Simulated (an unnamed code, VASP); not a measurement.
# Cross-check of IrPt3 between VASP and the unnamed code

Aim: how closely do two programs agree when they are given the same cell, functional and k mesh? The cell is taken from a series of runs on this material, whose earlier steps may have relaxed, scaled, displaced or heated it; both programs get it as it stands.

Main program and level: unnamed code; plane waves, with VASP 6.6.1 beside it; PBEsol.

### 1. The structure

Symmetry: Cmmm, No. 65, orthorhombic system. The conventional cell has a = 5.515 Å, b = 7.800 Å, c = 2.758 Å, α = 90.00°, β = 90.00°, γ = 90.00°. Nearest to Pt lie 8 Pt at 2.76 Å and 4 Ir at 2.76 Å. Pt has 2 Ir at 2.76 Å and 10 Pt at 2.76 Å nearest. Ir has 10 Pt at 2.76 Å and 2 Ir at 2.76 Å nearest. Farther neighbours are not listed.

Coordinates:

```cif
data_structure
_symmetry_space_group_name_H-M 'P 1'
_symmetry_Int_Tables_number 1
_cell_length_a 5.5154
_cell_length_b 5.5154
_cell_length_c 5.5154
_cell_angle_alpha 60.000
_cell_angle_beta 60.000
_cell_angle_gamma 60.000
_cell_volume 118.64
loop_
_atom_site_label
_atom_site_type_symbol
_atom_site_fract_x
_atom_site_fract_y
_atom_site_fract_z
_atom_site_occupancy
Pt1 Pt 0.00000 0.50000 0.00000 1
Pt2 Pt 0.00000 0.50000 0.50000 1
Pt3 Pt 0.50000 0.00000 0.00000 1
Pt4 Pt 0.50000 0.00000 0.50000 1
Pt5 Pt 0.50000 0.50000 0.00000 1
Pt6 Pt 0.50000 0.50000 0.50000 1
Ir7 Ir 0.00000 0.00000 0.00000 1
Ir8 Ir 0.00000 0.00000 0.50000 1
```

### 2. VASP: relaxation of cell and atoms, PBEsol

The relaxed volume is the usual yardstick between codes: in a stiff, nearly cubic crystal its relative difference is about their pressure difference at one cell divided by the bulk modulus.

Lines of VASP's logs that name or quote its potential files are left out.

Contents of INCAR:

```
SYSTEM = IrPt3
PREC = Accurate
ENCUT = 500
EDIFF = 1E-07
NELM = 120
ISMEAR = -1
SIGMA = 0.05
LREAL = .FALSE.
ALGO = Normal
GGA = PS
NBANDS = 48
LASPH = .TRUE.
LORBIT = 11
LWAVE = .FALSE.
LCHARG = .FALSE.
ISIF = 3
IBRION = 2
NSW = 80
EDIFFG = -0.005
GGA_COMPAT = .FALSE.
NELMIN = 4
KPAR = 2
```

Contents of POSCAR:

```
IrPt3
1.0
    0.0000000000      3.9000000000      3.9000000000
    3.9000000000      0.0000000000      3.9000000000
    3.9000000000      3.9000000000      0.0000000000
Pt Ir
6 2
Direct
    0.0000000000      0.5000000000      0.0000000000
    0.0000000000      0.5000000000      0.5000000000
    0.5000000000      0.0000000000      0.0000000000
    0.5000000000      0.0000000000      0.5000000000
    0.5000000000      0.5000000000      0.0000000000
    0.5000000000      0.5000000000      0.5000000000
    0.0000000000      0.0000000000      0.0000000000
    0.0000000000      0.0000000000      0.5000000000
```

Contents of KPOINTS:

```
Automatic mesh
0
Gamma
8 8 8
0 0 0
```

The projector-augmented-wave data sets are Pt and Ir (PBE family, release 64).

Run with:

```
> mpirun -np 2 vasp_std
```

Numbers of over 12 decimals in the logs are rounded to 6 here.

Output:

```text
[banner, memory and clock lines left out]
running    2 mpi-ranks, on    1 nodes
 distrk:  each k-point on    1 cores,    2 groups
 distr:  one band on    1 cores,    1 groups

 POSCAR found type information on POSCAR PtIr
 POSCAR found :  2 types and       8 ions
|                                                                             |
|               ----> ADVICE to this user running VASP <----                  |
|                                                                             |
|     You enforced a specific xc type in the INCAR file but a different       |
|     [... a line on the potential file left out ...]
|     I HOPE YOU KNOW WHAT YOU ARE DOING!                                     |
|                                                                             |

 LDA part: xc-table for (Slater+PW92), standard interpolation
 POSCAR, INCAR and KPOINTS ok, starting setup
 FFT: planning ... GRIDC
 FFT: planning ... GRID_SOFT
 FFT: planning ... GRID
 WAVECAR not read
 entering main loop
       N       E                     dE             d eps       ncg     rms          rms(c)
DAV:   1     0.619952609146E+03    0.61995E+03   -0.37087E+04  9120   0.155E+03
DAV:   2    -0.232990035284E+02   -0.64325E+03   -0.60879E+03  9304   0.386E+02
DAV:   3    -0.635819460401E+02   -0.40283E+02   -0.35029E+02 11328   0.955E+01
DAV:   4    -0.649306307563E+02   -0.13487E+01   -0.13339E+01  9896   0.195E+01
DAV:   5    -0.649816550737E+02   -0.51024E-01   -0.50974E-01 11472   0.340E+00    0.395E+01
DAV:   6    -0.614821927862E+02    0.34995E+01   -0.77248E+00  9480   0.153E+01    0.200E+01
DAV:   7    -0.621001294451E+02   -0.61794E+00   -0.69969E+00 13768   0.217E+01    0.124E+01
DAV:   8    -0.609706549251E+02    0.11295E+01   -0.31650E+00 13624   0.181E+01    0.501E+00
DAV:   9    -0.609707859483E+02   -0.13102E-03   -0.48396E-01  9936   0.463E+00    0.290E+00
DAV:  10    -0.609304570532E+02    0.40329E-01   -0.15876E-01 10040   0.299E+00    0.885E-01
DAV:  11    -0.609259360506E+02    0.45210E-02   -0.16593E-02 12920   0.103E+00    0.201E-01
DAV:  12    -0.609259320724E+02    0.39782E-05   -0.69635E-04  9672   0.154E-01    0.147E-01
DAV:  13    -0.609258997008E+02    0.32372E-04   -0.47932E-05 12152   0.460E-02    0.445E-02
DAV:  14    -0.609258990972E+02    0.60357E-06   -0.87807E-06 12080   0.189E-02    0.167E-02
DAV:  15    -0.609258990470E+02    0.50149E-07   -0.83041E-07  9864   0.589E-03
   1 F= -.60925899E+02 E0= -.60868981E+02  d E =-.609259E+02
[...]
2 F= -.60912162E+02 E0= -.60856880E+02  d E =0.137367E-01
[...]
3 F= -.60927653E+02 E0= -.60871151E+02  d E =-.175429E-02
 curvature:  -0.12 expect dE=-0.630E-04 dE for cont linesearch -0.560E-08
 trial: gam= 0.03533 g(F)=  0.620E-58 g(S)=  0.510E-03 ort = 0.249E-04 (trialstep = 0.851E+00)
 search vector abs. value=  0.529E-03
 bond charge predicted
       N       E                     dE             d eps       ncg     rms          rms(c)
DAV:   1    -0.609288198019E+02   -0.11665E-02   -0.64905E-02  9264   0.121E+00    0.165E-01
DAV:   2    -0.609280912579E+02    0.72854E-03   -0.10802E-03 11240   0.207E-01    0.709E-02
DAV:   3    -0.609279210594E+02    0.17020E-03   -0.38960E-04 10296   0.105E-01    0.544E-02
DAV:   4    -0.609279047974E+02    0.16262E-04   -0.83260E-05 12800   0.728E-02    0.295E-02
DAV:   5    -0.609279002359E+02    0.45616E-05   -0.13971E-05 13016   0.346E-02    0.132E-02
DAV:   6    -0.609278985299E+02    0.17060E-05   -0.46981E-06 12856   0.203E-02    0.397E-03
DAV:   7    -0.609278984154E+02    0.11454E-06   -0.41426E-07  8760   0.440E-03    0.116E-03
DAV:   8    -0.609278984238E+02   -0.84501E-08   -0.39818E-08  4704   0.136E-03
   4 F= -.60927898E+02 E0= -.60871490E+02  d E =-.245085E-03
 trial-energy change:   -0.000245  1 .order   -0.000245   -0.000434   -0.000056
 step:   0.9772(harm=  0.9772)  dis= 0.00000  next Energy=   -60.927903 (dE=-0.249E-03)
 reached required accuracy - stopping structural energy minimisation
```

OUTCAR, selected parts (step 2):

```text
ion  position               nearest neighbor table
   1  0.000  0.500  0.000-   2 2.76   5 2.76   7 2.76   2 2.76   6 2.76   8 2.76   3 2.76   7 2.76
                             8 2.76   3 2.76   5 2.76   6 2.76
   2  0.000  0.500  0.500-   1 2.76   6 2.76   8 2.76   1 2.76   5 2.76   7 2.76   4 2.76   7 2.76
                             8 2.76   4 2.76   5 2.76   6 2.76
   3  0.500  0.000  0.000-   4 2.76   5 2.76   7 2.76   4 2.76   6 2.76   8 2.76   1 2.76   5 2.76
                             6 2.76   1 2.76   7 2.76   8 2.76
   4  0.500  0.000  0.500-   3 2.76   6 2.76   8 2.76   3 2.76   5 2.76   7 2.76   2 2.76   5 2.76
                             6 2.76   2 2.76   7 2.76   8 2.76
   5  0.500  0.500  0.000-   1 2.76   3 2.76   6 2.76   2 2.76   4 2.76   6 2.76   3 2.76   4 2.76
                             7 2.76   1 2.76   2 2.76   7 2.76
   6  0.500  0.500  0.500-   2 2.76   4 2.76   5 2.76   1 2.76   3 2.76   5 2.76   3 2.76   4 2.76
                             8 2.76   1 2.76   2 2.76   8 2.76
   7  0.000  0.000  0.000-   1 2.76   3 2.76   8 2.76   2 2.76   4 2.76   8 2.76   1 2.76   2 2.76
                             5 2.76   3 2.76   4 2.76   5 2.76
   8  0.000  0.000  0.500-   2 2.76   4 2.76   7 2.76   1 2.76   3 2.76   7 2.76   1 2.76   2 2.76
                             6 2.76   3 2.76   4 2.76   6 2.76

  LATTYP: Found a face centered cubic cell.
 ALAT       =     7.8000000000

 Subroutine GETGRP returns: Found  8 space group operations
 (whereof  8 operations were pure point group operations)

The static configuration has the point symmetry D_2h.

 Found     95 irreducible k-points:

   k-points           NKPTS =     95   k-points in BZ     NKDIM =     95   number of bands    NBANDS=     48

   dimension x,y,z NGX =    40 NGY =   40 NGZ =   40
   dimension x,y,z NGXF=    80 NGYF=   80 NGZF=   80

   ENCUT  =  500.0 eV  36.75 Ry    6.06 a.u.  10.06 10.06 10.06*2*pi/ulx,y,z

   NELECT =      78.0000    total number of electrons

 k-points in reciprocal lattice and weights: Automatic mesh
   0.00000000  0.00000000  0.00000000       0.002
   0.12500000  0.00000000  0.00000000       0.008
   0.00000000  0.00000000  0.12500000       0.008
   0.25000000  0.00000000  0.00000000       0.008
   0.00000000  0.00000000  0.25000000       0.008
   0.37500000  0.00000000  0.00000000       0.008
   0.00000000  0.00000000  0.37500000       0.008
   0.50000000  0.00000000  0.00000000       0.004
   0.00000000  0.00000000  0.50000000       0.004
[...]
-0.25000000  0.50000000  0.25000000       0.008
   0.25000000 -0.25000000  0.50000000       0.004

 average (electrostatic) potential at core
       1 -63.1702       2 -63.1702       3 -63.1702       4 -63.1702       5 -63.0376
       6 -63.0376       7 -47.3644       8 -47.3644

 E-fermi :  11.0278

 k-point     1 :       0.0000    0.0000    0.0000
  band No.  band energies     occupation
    ...
     29      10.9259      1.76961
     30      10.9493      1.65593
     31      10.9885      1.37430
     32      10.9942      1.32464
     33      11.0434      0.84600
     34      11.1453      0.17433
     35      11.1543      0.14780
     36      11.2961      0.00930
     37      11.3745      0.00195
     38      11.4794      0.00024
    ...

 k-point     2 :       0.1250    0.0000    0.0000
  band No.  band energies     occupation
    ...
     31      10.8102      1.97457
     32      10.8465      1.94813
     33      10.8692      1.91962
     34      11.0505      0.77711
     35      11.0532      0.75137
     36      11.1021      0.36917
     37      11.1428      0.18252
     38      11.3591      0.00265
     39      11.4022      0.00112
     40      11.4929      0.00018
    ...

 k-point     3 :       0.0000    0.0000    0.1250
  band No.  band energies     occupation
    ...
     30      10.7763      1.98702
     31      10.7816      1.98558
     32      10.8374      1.95664
     33      10.8846      1.89211
     34      10.9645      1.56040
     35      11.1297      0.23085
     36      11.1355      0.20796
     37      11.2000      0.06195
     38      11.3299      0.00474
     39      11.4572      0.00037
    ...

  Total        0.0241567      0.0241567     -0.0311025      0.0185396      0.0000000      0.0000000
  in kB        0.3274463      0.3274463     -0.4215969      0.2513058      0.0000000      0.0000000
  external PRESSURE =       0.0777653 kB  Pullay stress =       0.0000000 kB

  energy-cutoff  :      500.00
  volume of cell :      118.20
      direct lattice vectors                 reciprocal lattice vectors
     0.005563571  3.895955598  3.893600668    -0.128521752  0.128521752  0.128415840
     3.895955598  0.005563571  3.893600668     0.128521752 -0.128521752  0.128415840
     3.901519168  3.901519168  0.000000000     0.128155208  0.128155208 -0.128415840

 POSITION                                       TOTAL-FORCE (eV/Angst)
 -----------------------------------------------------------------------------------
      1.94798      0.00278      1.94680         0.000000     -0.000000     -0.000000
      3.90430      5.84950      5.84040         0.000000      0.000000     -0.000000
      3.89874      1.95354      5.84040         0.000000      0.000000     -0.000000
      5.84950      3.90430      5.84040        -0.000000     -0.000000     -0.000000
      5.85228      5.85228      3.89360        -0.000000     -0.000000     -0.000000
      3.90152      3.90152      3.89360         0.000000      0.000000      0.000000
      0.00556      3.89596      3.89360        -0.000000      0.000000     -0.000000
      1.95632      5.84672      3.89360         0.000000      0.000000     -0.000000
 -----------------------------------------------------------------------------------
    total drift:                               -0.000000     -0.000000      0.000000

  FREE ENERGIE OF THE ION-ELECTRON SYSTEM (eV)
  ---------------------------------------------------
  free  energy   TOTEN  =       -60.9278984238 eV

  energy  without entropy=      -60.8150821797  energy(sigma->0) =      -60.87149030

 reached required accuracy - stopping structural energy minimisation

 total charge
# of ion       s       p       d       tot
------------------------------------------
    1        0.656   0.673   8.027   9.356
    2        0.656   0.673   8.027   9.356
    3        0.656   0.673   8.027   9.356
    4        0.656   0.673   8.027   9.356
    5        0.645   0.654   8.054   9.353
    6        0.645   0.654   8.054   9.353
    7        0.627   0.622   6.941   8.190
    8        0.627   0.622   6.941   8.190
--------------------------------------------------
tot          5.167   5.246  62.099  72.512

[... 3 further parts left out ...]
```

[end of part 1 of 2]

[Lines on the potential files, build, host, timing and source positions are cut from VASP's logs without a mark.]

[Logs are printed without paths, hosts, clocks, repeated set-up lines and the standing remarks that a program may print on its own settings, such as how far it seeks lower states.]

[Hosts, paths, dates, database ids (printed as entryN), source tags and the programs' standing remarks are cut or masked in the printed files.]

[VASP runs that did not converge can be left out without a line of their own.]
